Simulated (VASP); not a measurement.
A convergence study with VASP on Li₂S (antifluorite): one setting is varied, all else stays as given below, so the limit is that of these other settings. The cell's lengths are 1 % over those of the tabulated start and one atom is moved, so it is off equilibrium.

```
Li2S
1.0
    0.00000     2.88860     2.88860
    2.88860     0.00000     2.88860
    2.88860     2.88860     0.00000
Li S
2 1
Direct
  0.25000   0.25000   0.25000
  0.75000   0.75000   0.75000
  0.98951   0.01049   0.01049
```

All values below come from PBE GGA, VASP's PBE PAW potentials (set 64) (plane waves; VASP). The tightest run used: 1000 eV cut-off, 8×8×8 Γ-centred mesh, Gaussian smearing of 0.050 eV, potentials Li_sv S.

Gaps are read on the run's mesh, which can miss a band edge.

Problem. The settings run are ENCUT = 250; ENCUT = 300; ENCUT = 350; ENCUT = 400; ENCUT = 450; ENCUT = 500; ENCUT = 550; ENCUT = 600; ENCUT = 650; ENCUT = 700; ENCUT = 750; ENCUT = 800; ENCUT = 850; ENCUT = 1000. From which on does the stress (every component) stay within 0.2 GPa of the tightest run?

Solution. From ENCUT = 500 on: it is off by 0.10 there and by no more than 0.2 in any finer run, while ENCUT = 450 is off by 0.66.
```tsv
setting	E (eV/atom)	pressure (GPa)	largest force (eV/Å)	gap on the mesh (eV)	plane waves	difference judged (GPa)
ENCUT = 250	-5.0882	-6.17	0.309	3.245	445	4.79
ENCUT = 300	-4.3394	-6.18	0.253	3.300	588	4.80
ENCUT = 350	-4.0776	-5.33	0.218	3.353	728	3.94
ENCUT = 400	-4.0138	-3.41	0.198	3.387	893	2.01
ENCUT = 450	-3.9972	-2.07	0.191	3.401	1056	0.66
ENCUT = 500	-3.9943	-1.50	0.191	3.405	1243	0.10
ENCUT = 550	-3.9940	-1.42	0.191	3.405	1428	0.01
ENCUT = 600	-3.9941	-1.47	0.191	3.405	1639	0.06
ENCUT = 650	-3.9939	-1.51	0.191	3.406	1839	0.10
ENCUT = 700	-3.9938	-1.50	0.191	3.406	2085	0.10
ENCUT = 750	-3.9936	-1.47	0.191	3.407	2272	0.07
ENCUT = 800	-3.9936	-1.43	0.190	3.407	2502	0.03
ENCUT = 850	-3.9936	-1.41	0.190	3.407	2733	0.01
ENCUT = 1000	-3.9936	-1.40	0.190	3.407	3479	0.00
```

Left out are rungs that failed or repeat a setting and relaxations that didn't move; long series are thinned to 24 rows.

The compound is Li2S in the antifluorite structure. The cell was not relaxed at this level, it is distorted from the ideal structure.
